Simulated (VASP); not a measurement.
The system is ZrCu2.

```xyz
3
Lattice="3.7291 0.0000 0.0000 0.0000 3.7291 0.0000 0.0000 0.0000 3.6720" Properties=species:S:1:pos:R:3 pbc="T T T"
Zr    0.0000    0.0000    0.0000
Cu    1.8645    1.8645    0.0000
Cu    0.0000    0.0000    1.8360
```

The cell was built by a generator and needn't be a form met in nature.

* Program: VASP 6.6.1
* Task: relaxation of cell and atoms
* Functional: PBE
* Potentials or basis: VASP PAW PBE potentials, release 64 (Zr_sv, Cu)
* Cutoff: 600 eV
* k mesh: 7 × 7 × 7
* Occupations: methfessel-paxton, width 0.1 eV
* Spin: no spin polarisation

At the start: pressure 64.3 GPa; volume 17.02 Å³/atom.

Task: Where does the relaxation end?

Result: Over 10 steps the energy falls by 2444.7 meV/atom and the volume is 23.63 Å³/atom (+38.9 %); space group P4/mmm (No. 123, to 0.05 Å).

The path:
```csv
step,energy change (eV),largest force (eV/Å),pressure (GPa),volume (Å³)
1,0.0000,0.0000,64.25,51.06
2,-3.5669,0.0000,-22.22,103.57
3,-7.2653,0.0000,-3.47,76.50
4,-7.2884,0.0000,-2.91,75.54
5,-7.3125,0.0000,-1.71,73.23
6,-7.3340,0.0000,-0.12,70.85
7,-7.3340,0.0000,0.19,70.54
8,-7.3341,0.0000,0.20,70.65
9,-7.3341,0.0000,0.16,70.75
10,-7.3342,0.0000,0.03,70.90
```

Final structure:
```
CELL_PARAMETERS angstrom
3.69527 0.00000 0.00000
0.00000 3.69527 0.00000
0.00000 0.00000 5.19254
ATOMIC_POSITIONS crystal
Zr 0.00000 0.00000 0.00000
Cu 0.50000 0.50000 0.00000
Cu 0.00000 0.00000 0.50000
```

Caveat: the volume moved by over 15 % at a fixed basis, so the end points are rough.

The PBE cell relaxation behind this (3 atoms in its input) took 3.9 min of wall time on one MPI rank of Intel Xeon 6975P-C (Granite Rapids). The command was `mpirun -np 1 vasp_std > vasp.out`. The host was shared, so the time is rough.
